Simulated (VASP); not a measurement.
# Nb (I4/mmm) in VASP: notebook, part 2 of 2

VASP 6.6.1. The steps go on from the part before.

**4. Single point, PBEsol**

INCAR reads:

```
SYSTEM = Nb
PREC = Accurate
ENCUT = 520
EDIFF = 1E-6
ISMEAR = -1
SIGMA = 0.05
LREAL = .False.
LASPH = .True.
NELM = 80
ALGO = Normal
ISIF = 2
LWAVE = .False.
LCHARG = .False.
GGA = PS
NBANDS = 20
```

KPOINTS reads:

```
regular mesh
0
Gamma
  13 13 13
  0 0 0
```

POSCAR reads:

```
Nb
1.0
    3.2644035375      0.0000000000      0.0000000000
    0.0000000000      3.2644035375      0.0000000000
    0.0000000000      0.0000000000      3.3053108500
Nb
2
Direct
    0.0000000000      0.0000000000      0.0000000000
    0.5000000000      0.5000000000      0.5000000000
```

Potentials or basis: VASP PAW PBE potentials, release 64 (Nb_sv).

Run with:

```bash
cat potpaw_PBE.64/Nb_sv/POTCAR > POTCAR
mpirun -np 1 vasp_std > vasp.out
```

OUTCAR:

```text
SYSTEM = Nb
   PREC = Accurate
   ENCUT = 520
   EDIFF = 1E-6
   ISMEAR = -1
   LREAL = .False.
   LASPH = .True.
   NELM = 80
   ISIF = 2
   GGA = PS

 ion  position               nearest neighbor table
   1  0.000  0.000  0.000-   2 2.84   2 2.84   2 2.84   2 2.84   2 2.84   2 2.84   2 2.84   2 2.84

   2  0.500  0.500  0.500-   1 2.84   1 2.84   1 2.84   1 2.84   1 2.84   1 2.84   1 2.84   1 2.84

  LATTYP: Found a simple tetragonal cell.
 ALAT       =     3.2644035375
 C/A-ratio  =     1.0125313283

  Lattice vectors:

 A1 = (   3.2644035375,   0.0000000000,   0.0000000000)
 A2 = (   0.0000000000,   3.2644035375,   0.0000000000)
 A3 = (   0.0000000000,   0.0000000000,   3.3053108500)

Analysis of symmetry for initial positions (statically):
=====================================================================
 Subroutine PRICEL returns following result:

  LATTYP: Found a body centered tetragonal cell.
 ALAT       =     3.2644035375
 C/A-ratio  =     1.0125313283

  Lattice vectors:

 A1 = (  -1.6322017687,  -1.6322017688,  -1.6526554250)
 A2 = (   1.6322017687,   1.6322017688,  -1.6526554250)
 A3 = (   1.6322017687,  -1.6322017687,   1.6526554250)

   2 primitive cells build up your supercell.

 Routine SETGRP: Setting up the symmetry group for a
 simple tetragonal supercell.

 Subroutine GETGRP returns: Found 16 space group operations
 (whereof 16 operations were pure point group operations)
 out of a pool of 16 trial point group operations.

The static configuration has the point symmetry D_4h.

Analysis of symmetry for dynamics (positions and initial velocities):
=====================================================================
 Subroutine PRICEL returns following result:

  LATTYP: Found a body centered tetragonal cell.
 ALAT       =     3.2644035375
 C/A-ratio  =     1.0125313283

  Lattice vectors:

 A1 = (  -1.6322017687,  -1.6322017688,  -1.6526554250)
 A2 = (   1.6322017687,   1.6322017688,  -1.6526554250)
 A3 = (   1.6322017687,  -1.6322017687,   1.6526554250)

   2 primitive cells build up your supercell.

 Routine SETGRP: Setting up the symmetry group for a
 simple tetragonal supercell.

 Subroutine GETGRP returns: Found 16 space group operations
 (whereof 16 operations were pure point group operations)
 out of a pool of 16 trial point group operations.

The dynamic configuration has the point symmetry D_4h.

 Subroutine INISYM returns: Found 16 space group operations
 (whereof 16 operations are pure point group operations),
 and found     2 'primitive' translations

----------------------------------------------------------------------------------------

                                     Primitive cell

  volume of cell :      17.6112

  direct lattice vectors                    reciprocal lattice vectors
    -1.632201769 -1.632201769 -1.652655425     0.000000000 -0.306334676 -0.302543405
     1.632201769  1.632201769 -1.652655425     0.306334676  0.000000000 -0.302543405
     1.632201769 -1.632201769  1.652655425     0.306334676 -0.306334676  0.000000000

  length of vectors
     2.838914437  2.838914437  2.838914437     0.430550166  0.430550166  0.433222653

  position of ions in fractional coordinates (direct lattice)
     0.000000000  0.000000000  0.000000000

  ion indices of the primitive-cell ions
   primitive index   ion index
                 1           1

----------------------------------------------------------------------------------------

 KPOINTS: regular mesh

Automatic generation of k-mesh.
 Grid dimensions read from file:
 generate k-points for:   13   13   13

 Generating k-lattice:

  Cartesian coordinates                     Fractional coordinates (reciprocal lattice)
     0.023564206  0.000000000  0.000000000     0.076923077  0.000000000  0.000000000
     0.000000000  0.023564206  0.000000000     0.000000000  0.076923077  0.000000000
     0.000000000  0.000000000  0.023272570     0.000000000  0.000000000  0.076923077

  Length of vectors
     0.023564206  0.023564206  0.023272570

  Shift w.r.t. Gamma in fractional coordinates (k-lattice)
     0.000000000  0.000000000  0.000000000

 Subroutine IBZKPT returns following result:
 ===========================================

 Found    196 irreducible k-points:

 Following reciprocal coordinates:
            Coordinates               Weight
  0.000000  0.000000  0.000000      1.000000
  0.076923  0.000000  0.000000      4.000000
  0.153846  0.000000  0.000000      4.000000
  0.230769  0.000000  0.000000      4.000000
  0.307692  0.000000  0.000000      4.000000
  0.384615  0.000000  0.000000      4.000000
[... 16 lines left out ...]
  0.307692  0.307692  0.000000      4.000000
  0.384615  0.307692  0.000000      8.000000
 [... further k-points ...]
   k-points           NKPTS =    196   k-points in BZ     NKDIM =    196   number of bands    NBANDS=     20
   number of dos      NEDOS =    301   number of ions     NIONS =      2
   total plane-waves  NPLWV =  16128
   dimension x,y,z NGX =    24 NGY =   24 NGZ =   28
   dimension x,y,z NGXF=    48 NGYF=   48 NGZF=   56
   ions per type =               2
   NGX,Y,Z   is equivalent  to a cutoff of  12.22, 12.22, 14.08 a.u.
   NGXF,Y,Z  is equivalent  to a cutoff of  24.44, 24.44, 28.17 a.u.
 SYSTEM =  Nb
   PREC   = accura    normal or accurate (medium, high low for compatibility)
   ISTART =      0    job   : 0-new  1-cont  2-samecut
   ICHARG =      2    charge: 1-file 2-atom 10-const
   ISPIN  =      1    spin polarized calculation?
   LNONCOLLINEAR =      F non collinear calculations
   LSORBIT =      F    spin-orbit coupling
   LASPH  =      T    aspherical Exc in radial PAW
   ENCUT  =  520.0 eV  38.22 Ry    6.18 a.u.   6.07  6.07  6.15*2*pi/ulx,y,z
   NELM   =     80;   NELMIN=  2; NELMDL= -5     # of ELM steps
   EDIFF  = 0.1E-05   stopping-criterion for ELM
   LREAL  =      F    real-space projection
   EDIFFG = 0.1E-04   stopping-criterion for IOM
   NSW    =      0    number of steps for IOM
   IBRION =     -1    ionic relax: 0-MD 1-quasi-New 2-CG
   NFREE  =      0    steps in history (QN), initial steepest desc. (CG)
   ISIF   =      2    stress and relaxation
   ISYM   =      2    0-nonsym 1-usesym 2-fastsym
   POTIM  = 0.5000    time-step for ionic-motion
   TEBEG  =    0.0;   TEEND  =   0.0 temperature during run
   PSTRESS=    0.0 pullay stress
   NELECT =      26.0000    total number of electrons
   NUPDOWN=      -1.0000    fix difference up-down
   EMIN   =  10.00;   EMAX   =-10.00  energy-range for DOS
   EFERMI =   0.00;   METHOD = LEGACY
   ISMEAR =    -1;   SIGMA  =   0.05  broadening in eV -4-tet -1-fermi 0-gaus
   EFERMI_NEDOS =   21; number of points for ismear=-14 and -15
   IALGO  =     38    algorithm
   IMIX   =      4    mixing-type and parameters
     AMIX     =   0.40;   BMIX     =  1.00
     AMIX_MAG =   1.60;   BMIX_MAG =  1.00
  volume/ion in A,a.u.               =      17.61       118.85
  Fermi-wavevector in a.u.,A,eV,Ry     =   1.479537  2.795920 29.783574  2.189031
  Thomas-Fermi vector in A             =   2.593683
   LORBIT       =      0    0 simple, 1 ext, 2 COOP (PROOUT), +10 PAW based schemes
   GGA     = PS    functional components
   LHFCALC =     F    Hartree Fock is set to
   AEXX    =    0.0000 exact exchange contribution
   IVDW    =     0    specifies the selected vdW correction
   LEPSILON=     F    determine dielectric tensor
   LRPA    =     F    only Hartree local field effects (RPA)
 non-spin polarized calculation
  energy-cutoff  :      520.00
  volume of cell :       35.22
 maximum number of plane-waves:       962
   NGX = 13   NGY = 13   NGZ = 13

 number of electron      25.9999998 magnetization

 Free energy of the ion-electron system (eV)
  ---------------------------------------------------
  ext. energy  EPLUGINS =         0.00000000
  ---------------------------------------------------
  free energy    TOTEN  =       -21.91802777 eV

  energy without entropy =      -21.89589860  energy(sigma->0) =      -21.90696318

 E-fermi :  11.3547     XC(G=0): -12.7464

 val. band max:       11.3546075544   @ k =   0.1538   0.1538   0.0769
 cond. band min:      11.3548837932   @ k =   0.3077   0.3077   0.0769
 fundamental gap:      0.0002762388
 Fermi energy:        11.3547035811

 k-point     1 :       0.0000    0.0000    0.0000
  band No.  band energies     occupation
      1     -42.8814      2.00000
      2     -42.4217      2.00000
      3     -19.1708      2.00000
      4     -19.1345      2.00000
      5     -19.1345      2.00000
      6     -18.1467      2.00000
[... 12 lines left out ...]
     19      17.1718      0.00000
[... 513 lines left out ...]
      4     -19.3096      2.00000
      5     -18.7346      2.00000
      6     -18.5269      2.00000
[... 12 lines left out ...]
     19      17.6145      0.00000
     20      17.9483      0.00000

 [... further k-points ...]
[... 5 lines left out ...]
  --------------------------------------------------------------------------------------
  -------------------------------------------------------------------------------------
  Total       -0.1671971     -0.1671971     -0.5201858      0.0000000      0.0000000     -0.0000000
  in kB       -7.6053533     -7.6053533    -23.6618716      0.0000000      0.0000000     -0.0000000
  external PRESSURE =     -12.9575260 kB  Pullay stress =       0.0000000 kB

 VOLUME and BASIS-vectors are now :
 -----------------------------------------------------------------------------
  energy-cutoff  :      520.00
  volume of cell :       35.22
      direct lattice vectors                 reciprocal lattice vectors
     3.264403537  0.000000000  0.000000000     0.306334676  0.000000000  0.000000000
     0.000000000  3.264403537  0.000000000     0.000000000  0.306334676  0.000000000
     0.000000000  0.000000000  3.305310850     0.000000000  0.000000000  0.302543405

 POSITION                                       TOTAL-FORCE (eV/Angst)
 -----------------------------------------------------------------------------------
      0.00000      0.00000      0.00000         0.000000      0.000000     -0.000000
      1.63220      1.63220      1.65266        -0.000000     -0.000000      0.000000
 -----------------------------------------------------------------------------------
    total drift:                                0.000000      0.000000     -0.000000

  FREE ENERGIE OF THE ION-ELECTRON SYSTEM (eV)
  ---------------------------------------------------
  free  energy   TOTEN  =       -21.9180277654 eV

  energy  without entropy=      -21.8958985955  energy(sigma->0) =      -21.90696318
```

stdout:

```text
POSCAR found type information on POSCAR Nb
 POSCAR found :  1 types and       2 ions
 scaLAPACK will be used
 -----------------------------------------------------------------------------
|                                                                             |
|                                                                             |
|     You enforced a specific xc type in the INCAR file but a different       |
|     I HOPE YOU KNOW WHAT YOU ARE DOING!                                     |
|                                                                             |
 -----------------------------------------------------------------------------

 LDA part: xc-table for (Slater+PW92), standard interpolation
 POSCAR, INCAR and KPOINTS ok, starting setup
 FFT: planning ... GRIDC
 FFT: planning ... GRID_SOFT
 FFT: planning ... GRID
 WAVECAR not read
 entering main loop
```

Wall time 74 s (1 thread of AMD EPYC 7R43 (Zen 3), shared host); peak memory 0.19 GiB.

Results:

```yaml
Free_energy: -21.9180 eV
Pressure: -1.3 GPa
Band_gap_on_the_k_mesh: zero (band 13 reaches 13.44 eV, above the bottom of band 14 at 10.30 eV)
```

Levels at points of the mesh, in eV from the Fermi level:
```csv
k point,band 10,band 11,band 12,band 13,band 14,band 15,band 16,band 17
"(0.00, 0.00, 0.00)",-3.88,-3.85,0.32,0.32,0.46,3.25,3.44,5.77
```

Caveat: the PAW data sets were made with another functional, which shifts forces and pressure a little.

**5. Single point, PBEsol**

This run uses another cell than the first one, of 17.70 Å³/atom, 1.004 times its volume.

INCAR reads:

```
SYSTEM = Nb
PREC = Accurate
ENCUT = 520
EDIFF = 1E-6
ISMEAR = -1
SIGMA = 0.05
LREAL = .FALSE.
LASPH = .TRUE.
NELM = 80
ALGO = Normal
ISIF = 2
LWAVE = .FALSE.
LCHARG = .FALSE.
GGA = PS
NBANDS = 20
```

KPOINTS reads:

```
Automatic mesh
0
G
  13 13 13
  0 0 0
```

POSCAR reads:

```
Nb
1.0
    3.2562220750      0.0000000000      0.0000000000
    0.0000000000      3.2562220750      0.0000000000
    0.0000000000      0.0000000000      3.3380367000
Nb
2
Direct
    0.0000000000      0.0000000000      0.0000000000
    0.5000000000      0.5000000000      0.5000000000
```

Run with:

```bash
cat potpaw_PBE.64/Nb_sv/POTCAR > POTCAR
mpirun -np 1 vasp_std > vasp.out
```

Wall time 75 s (1 thread of AMD EPYC 7R43 (Zen 3), shared host); peak memory 0.19 GiB.

The run converged. Its results:

- Free energy: -21.9121 eV
- Pressure: -2.1 GPa
- Band gap on the k mesh: zero (band 13 reaches 13.41 eV, above the bottom of band 14 at 10.25 eV)

Stress tensor (GPa, compression positive):
```
-1.08  0.00  0.00
 0.00 -1.08  0.00
 0.00  0.00 -4.23
```

Levels at points of the mesh, in eV from the Fermi level:
| k point | band 10 | band 11 | band 12 | band 13 | band 14 | band 15 | band 16 | band 17 |
| --- | --- | --- | --- | --- | --- | --- | --- | --- |
| (0.00, 0.00, 0.00) | -3.87 | -3.80 | 0.28 | 0.28 | 0.56 | 3.14 | 3.52 | 5.71 |

Caveat: the PAW data sets were made with another functional, which shifts forces and pressure a little.

**6. The runs side by side**

```tsv
cell	gap on the mesh (eV)	pressure (GPa)
a = 3.250, b = 3.250, c = 3.338 Å, 2 atoms	none	-1.4
a = 3.261, b = 3.261, c = 3.305 Å, 2 atoms	none	-0.9
a = 3.264, b = 3.264, c = 3.305 Å, 2 atoms	none	-1.3
a = 3.256, b = 3.256, c = 3.338 Å, 2 atoms	none	-2.1
```

Alike in all rows: task single point; level PBEsol; potentials or basis VASP PAW PBE potentials, release 64 (Nb_sv); no spin polarisation; k mesh 13 × 13 × 13; cutoff (eV) 520; smearing fermi-dirac 0.05 eV.

Caveats: the PAW data sets were made with another functional, which shifts forces and pressure a little.

Absolute energies hang on the potentials; compare differences alone.
